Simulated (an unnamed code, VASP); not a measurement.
**Cu (Cu wire along [100], 25 atoms a period) in two plane-wave programs**

Wanted: the spread between two codes on one cell, functional and k mesh. The structure shown is the end of the unnamed-code relaxation below.

Calculated with the unnamed code; plane waves, with VASP 6.6.1 beside it; PBE.

## Step 1: Starting point

The cell holds 25 atoms: 25 Cu. Its edges and angles: a = 14.060 Å, b = 14.060 Å, c = 2.560 Å, α = 90.0°, β = 90.0°, γ = 90.0°. Vacuum lies along a and b. The structure's axis is c.

## Step 2: unnamed code: relaxation, PBE

The unnamed code runs on its PAW soft_1 files.

This run makes the geometry at which the two programs are then compared.

File input.yaml:

```yaml
crystal:
  lattice:
    - [14.06, 0.0, 0.0]
    - [0.0, 14.06, 0.0]
    - [0.0, 0.0, 3.63]
  atoms:
    - { symbol: Cu, position: [0.241820768, 0.241820768, 0.0] }
    - { symbol: Cu, position: [0.241820768, 0.5, 0.0] }
    - { symbol: Cu, position: [0.241820768, 0.758179232, 0.0] }
    - { symbol: Cu, position: [0.370910384, 0.370910384, 0.0] }
    - { symbol: Cu, position: [0.370910384, 0.629089616, 0.0] }
    - { symbol: Cu, position: [0.5, 0.241820768, 0.0] }
    - { symbol: Cu, position: [0.5, 0.5, 0.0] }
    - { symbol: Cu, position: [0.5, 0.758179232, 0.0] }
    - { symbol: Cu, position: [0.629089616, 0.370910384, 0.0] }
    - { symbol: Cu, position: [0.629089616, 0.629089616, 0.0] }
    - { symbol: Cu, position: [0.758179232, 0.241820768, 0.0] }
    - { symbol: Cu, position: [0.758179232, 0.5, 0.0] }
    - { symbol: Cu, position: [0.758179232, 0.758179232, 0.0] }
    - { symbol: Cu, position: [0.241820768, 0.370910384, 0.5] }
    - { symbol: Cu, position: [0.241820768, 0.629089616, 0.5] }
    - { symbol: Cu, position: [0.370910384, 0.241820768, 0.5] }
    - { symbol: Cu, position: [0.370910384, 0.5, 0.5] }
    - { symbol: Cu, position: [0.370910384, 0.758179232, 0.5] }
    - { symbol: Cu, position: [0.5, 0.370910384, 0.5] }
    - { symbol: Cu, position: [0.5, 0.629089616, 0.5] }
    - { symbol: Cu, position: [0.629089616, 0.241820768, 0.5] }
    - { symbol: Cu, position: [0.629089616, 0.5, 0.5] }
    - { symbol: Cu, position: [0.629089616, 0.758179232, 0.5] }
    - { symbol: Cu, position: [0.758179232, 0.370910384, 0.5] }
    - { symbol: Cu, position: [0.758179232, 0.629089616, 0.5] }
kpoints:
  mp_grid: { grid: [1, 1, 23] }
scf:
  occupations: { method: fermi_dirac, width: 0.05 }
hamiltonian:
  xc: pbe
  pseudopotentials: { kind: paw, paw: { folder: soft_1 } }
relax:
  cell: { fix: [a, b, alpha, beta, gamma] }
  max_steps: 45
  f_tol: 0.03
```

Started as:

```
dft run input.yaml --threads 16 --pin off --max-ram 61440MiB --backend cuda --events-out ev --progress --plain --runs-dir out --max-vram 78GiB
```

Numbers of over 12 decimals in the logs are rounded to 6 here.

The log of the run:

```text
Engine: dft, aarch64-unknown-linux-gnu
Pseudopotentials: kind: paw
Pseudopotential: Cu, paw, valence charge 19, recommended cutoff 420 eV (normal), soft_1/Cu.paw
Functional definition: PBE
  parameter kappa = 0.804
  parameter beta = 0.066725
  exchange = pbe_x(kappa = kappa, mu = beta*pi^2/3)
  correlation = pbe_c(beta = beta)
[...]
Crystal: 25 atoms, lattice volume = 717.591 Å³
Basis set: ecut = 420 eV, 13961 PW (Γ), exchange–correlation on 192×192×50 points (8 copies of the dense FFT grid, shifted against one another)
Bands: 285, of which v1, the nominal top of the filled ones, is band 238 counted from 1 (237 counted from 0)
Symmetry: 16 space group operations
Space group: P4/mmm (ITA 123), of the structure as read, at distance tolerance 9.0e-5 Å
k-points: 12 of 23
Non-local potential: Cu, projectors of the file, l = 0: 3, l = 1: 2, l = 2: 3, l = 3: 1
PAW form: soft (Blöchl's): semilocal exchange-correlation on the pseudo side does not see the compensation charge
PAW one-centre angular grid: Cu, 590 points (default); XC on 64 Gauss nodes
Initial density: superposition of atomic densities (neutral atoms: chi_scale 0, normalization atom)
Initial wavefunctions: pseudopotential atomic-orbital guess
[...]
Functional: x = pbe(κ = 0.804, μ = 0.219515), c = pbe(β = 0.066725)
SCF iter   1: F=—  HF=-165634.504888 eV  |F-HF|=—  |Δ(HF+E_count)|=         —  Δρ=1.47e-1  dr2=9.74e1  ethr=3.10e-3  ⟨swp⟩=6.0  Hψ=13020  notcnv=0  defer=87
preconditioner: auto → LDOS  [metal: Δε(μ)=0.014 eV  Ē_g=6.749 eV  σ=0.050 eV  W_gap=0.07  n_scr=214 (ndim 8)  ℏωp=23.0 eV  f_vac=0.500  D(μ)=12.54/eV (n_scr^D=46)  β→1.0]
SCF iter   2: F=—  HF=-165744.291531 eV  |F-HF|=—  |Δ(HF+E_count)|=    1.10e2  Δρ=3.03e-1  dr2=4.04e2  ethr=3.10e-3  ⟨swp⟩=4.0  Hψ=9851  notcnv=0  defer=390  recentre
[...]
SCF iter  14: F=-165617.109408 eV  HF=-165617.109408 eV  |F-HF|=1.85e-8  |Δ(HF+E_count)|=   8.13e-8  Δρ=2.47e-6  dr2=3.01e-8  ethr=2.11e-11  ⟨swp⟩=4.0  Hψ=10747  notcnv=0
SCF 1 converged in 14 iterations: F = -165617.109408 eV  dr2 = 3.01e-8
  greatest PAW one-centre occupation: 1.000 electrons in one spin orbital (limit 2), on the Cu atom at site 12 (counted from 0), in its partial waves of l = 0
relax step   1: F+E_penalty+E_count = -165617.10940780 eV  Δ(F+E_penalty+E_count) = +0.000e0 eV  max|allowed force component| = 5.150e-1 eV/Å  Δτ_max = 0.0000 Å  P = -2.537 GPa  Ω = 717.591 Å³  fix = [a, b, alpha, beta, gamma]  reactions: a -1.991, b -1.991 GPa  (14 SCF iters, dr2 threshold 1.00e-7 eV, accepted)
[... from here on, the SCF cycles and remarks between the steps are left out ...]
relax step   2: F+E_penalty+E_count = -165617.51495655 eV  Δ(F+E_penalty+E_count) = -4.055e-1 eV  max|allowed force component| = 2.682e-1 eV/Å  Δτ_max = 0.0596 Å  P = -1.237 GPa  Ω = 704.398 Å³  energy of the carried Pulay correction = +4.666e-3 eV  fix = [a, b, alpha, beta, gamma]  reactions: a -0.768, b -0.768 GPa  (8 SCF iters, dr2 threshold 2.50e-6 eV, accepted)
relax step   3: F+E_penalty+E_count = -165617.74154253 eV  Δ(F+E_penalty+E_count) = -2.266e-1 eV  max|allowed force component| = 1.998e-1 eV/Å  Δτ_max = 0.0490 Å  P = +0.632 GPa  Ω = 676.878 Å³  energy of the carried Pulay correction = +1.468e-2 eV  fix = [a, b, alpha, beta, gamma]  reactions: a +0.881, b +0.881 GPa  (9 SCF iters, dr2 threshold 2.50e-6 eV, accepted)
relax step   4: F+E_penalty+E_count = -165617.88343299 eV  Δ(F+E_penalty+E_count) = -1.419e-1 eV  max|allowed force component| = 8.285e-2 eV/Å  Δτ_max = 0.1739 Å  P = -0.000 GPa  Ω = 647.672 Å³  energy of the carried Pulay correction = +2.576e-2 eV  fix = [a, b, alpha, beta, gamma]  reactions: a +0.180, b +0.180 GPa  (9 SCF iters, dr2 threshold 2.49e-6 eV, accepted)
relax step   6: F+E_penalty+E_count = -165618.45011418 eV  Δ(F+E_penalty+E_count) = -3.685e-1 eV  max|allowed force component| = 2.256e-1 eV/Å  Δτ_max = 0.1603 Å  P = +0.619 GPa  Ω = 577.059 Å³  energy of the carried Pulay correction = +5.461e-2 eV  fix = [a, b, alpha, beta, gamma]  reactions: a +1.509, b +1.509 GPa  (11 SCF iters, dr2 threshold 8.42e-7 eV, accepted)
relax step   8: F+E_penalty+E_count = -165619.63385838 eV  Δ(F+E_penalty+E_count) = -5.649e-1 eV  max|allowed force component| = 2.387e-1 eV/Å  Δτ_max = 0.1858 Å  P = +1.891 GPa  Ω = 506.051 Å³  energy of the carried Pulay correction = +8.699e-2 eV  fix = [a, b, alpha, beta, gamma]  reactions: a +1.890, b +1.890 GPa  (10 SCF iters, dr2 threshold 2.50e-6 eV, accepted)
relax step  10: F+E_penalty+E_count = -165619.78170121 eV  Δ(F+E_penalty+E_count) = -6.031e-3 eV  max|allowed force component| = 1.229e-2 eV/Å  Δτ_max = 0.0284 Å  P = -0.245 GPa  Ω = 506.334 Å³  energy of the carried Pulay correction = +8.685e-2 eV  fix = [a, b, alpha, beta, gamma]  reactions: a -0.371, b -0.371 GPa  (9 SCF iters, dr2 threshold 1.75e-7 eV, accepted)
relax step  12: F+E_penalty+E_count = -165619.78187220 eV  Δ(F+E_penalty+E_count) = -1.710e-4 eV  max|allowed force component| = 4.755e-3 eV/Å  Δτ_max = 0.0048 Å  P = -0.261 GPa  Ω = 506.425 Å³  energy of the carried Pulay correction = +8.681e-2 eV  fix = [a, b, alpha, beta, gamma]  reactions: a -0.385, b -0.385 GPa  (14 SCF iters, accepted)
relax step  14: F+E_penalty+E_count = -165619.73559545 eV  Δ(F+E_penalty+E_count) = -2.996e-4 eV  max|allowed force component| = 4.737e-4 eV/Å  Δτ_max = 0.0022 Å  P = -0.266 GPa  Ω = 506.045 Å³  energy of the carried Pulay correction = +1.880e-4 eV  fix = [a, b, alpha, beta, gamma]  reactions: a -0.396, b -0.396 GPa  (8 SCF iters, dr2 threshold 1.43e-8 eV, accepted)
[...]
k-point 11: bands = ["-104.8515", "-104.8182", "-104.8181", "-104.8181", "-104.8180", "-104.7744", "-104.7744", "-104.7744", "-104.7744", "-104.6453", "-104.6453", "-104.6453", "-104.6453", "-104.6011", "-104.6011", "-104.6011", "-104.6011", "-104.6010", "-104.6010", "-104.6010", "-104.6010", "-104.4099", "-104.4099", "-104.4099", "-104.4099", "-62.2853", "-62.2567", "-62.2567", "-62.2447", "-62.2444", "-62.2254",  [...]
--- Relaxed structure (13 steps of the walk, 12 accepted, 2 SCFs on fresh bases) ---
  F+E_penalty+E_count = -165619.73541411 eV   max|allowed force component| = 4.766e-4 eV/Å   (the final SCF, on the basis selected at the relaxed cell)
  cell:  # Å, volume = 506.0453 Å³
    - [14.06, 0.0, 0.0]
    - [0.0, 14.06, 0.0]
    - [0.0, 0.0, 2.559875]
  atoms:
    - { symbol: Cu, position: [0.203843, 0.203843, 0.0] }
    - { symbol: Cu, position: [0.192789, 0.5, 0.0] }
    - { symbol: Cu, position: [0.203843, 0.796157, 0.0] }
    - { symbol: Cu, position: [0.344957, 0.344957, 0.0] }
    - { symbol: Cu, position: [0.344957, 0.655043, 0.0] }
    - { symbol: Cu, position: [0.5, 0.192789, 0.0] }
    - { symbol: Cu, position: [0.5, 0.5, 0.0] }
    - { symbol: Cu, position: [0.5, 0.807211, 0.0] }
    - { symbol: Cu, position: [0.655043, 0.344957, 0.0] }
    - { symbol: Cu, position: [0.655043, 0.655043, 0.0] }
    - { symbol: Cu, position: [0.796157, 0.203843, 0.0] }
    - { symbol: Cu, position: [0.807211, 0.5, 0.0] }
    - { symbol: Cu, position: [0.796157, 0.796157, 0.0] }
    - { symbol: Cu, position: [0.189513, 0.351296, 0.5] }
    - { symbol: Cu, position: [0.189513, 0.648704, 0.5] }
    - { symbol: Cu, position: [0.351296, 0.189513, 0.5] }
    - { symbol: Cu, position: [0.345906, 0.5, 0.5] }
    - { symbol: Cu, position: [0.351296, 0.810487, 0.5] }
    - { symbol: Cu, position: [0.5, 0.345906, 0.5] }
    - { symbol: Cu, position: [0.5, 0.654094, 0.5] }
    - { symbol: Cu, position: [0.648704, 0.189513, 0.5] }
    - { symbol: Cu, position: [0.654094, 0.5, 0.5] }
    - { symbol: Cu, position: [0.648704, 0.810487, 0.5] }
    - { symbol: Cu, position: [0.810487, 0.351296, 0.5] }
    - { symbol: Cu, position: [0.810487, 0.648704, 0.5] }
```

The job ended after 20 s (1 × NVIDIA GB200 (shared by up to 2 runs) with 16 threads of Arm Neoverse V2, shared host; peak memory 1.4 GiB).

(Part 1 of 2 ends here.)

[Lines on the potential files, build, host, timing and source positions are cut from VASP's logs without a mark.]

[Logs are printed without paths, hosts, clocks, repeated set-up lines and the standing remarks that a program may print on its own settings, such as how far it seeks lower states.]

[Hosts, paths, dates, database ids (printed as entryN), source tags and the programs' standing remarks are cut or masked in the printed files.]

[VASP runs that did not converge can be left out without a line of their own.]
